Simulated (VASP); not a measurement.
Input:

```
HfSrO3
1.0
    4.09648     0.00000     0.00000
    0.00000     4.09648     0.00000
    0.00000     0.00000     4.09648
Sr Hf O
1 1 3
Direct
  0.50000   0.50000   0.50000
  0.00000   0.00000   0.00000
  0.00000   0.50000   0.00000
  0.50000   0.00000   0.00000
  0.00000   0.00000   0.50000
```

Method: PBEsol GGA, VASP's PBE PAW potentials (set 64) (plane waves; VASP). Settings: 520 eV cut-off, 6×6×6 Γ-centred mesh, tetrahedra with Blöchl corrections, potentials Sr_sv Hf_pv O.

The cores are frozen, which limits the accuracy of field gradients.

Task: Give the principal components of the electric field gradient (V/Å²) and the asymmetry η at each nucleus.

Result: 
| atom | Vxx | Vyy | Vzz | η |
|---|---|---|---|---|
| Sr1 | 0.0 | 0.0 | 0.0 | - |
| Hf2 | 0.0 | 0.0 | 0.0 | - |
| O3 | 10.9 | 10.9 | -21.9 | 0.00 |
| O4 | 10.9 | 10.9 | -21.9 | 0.00 |
| O5 | 10.9 | 10.9 | -21.9 | 0.00 |

The structure comes from a computed database's SrHfO3 entry (Pm-3m); how it stands against other phases isn't given here. It was relaxed first.
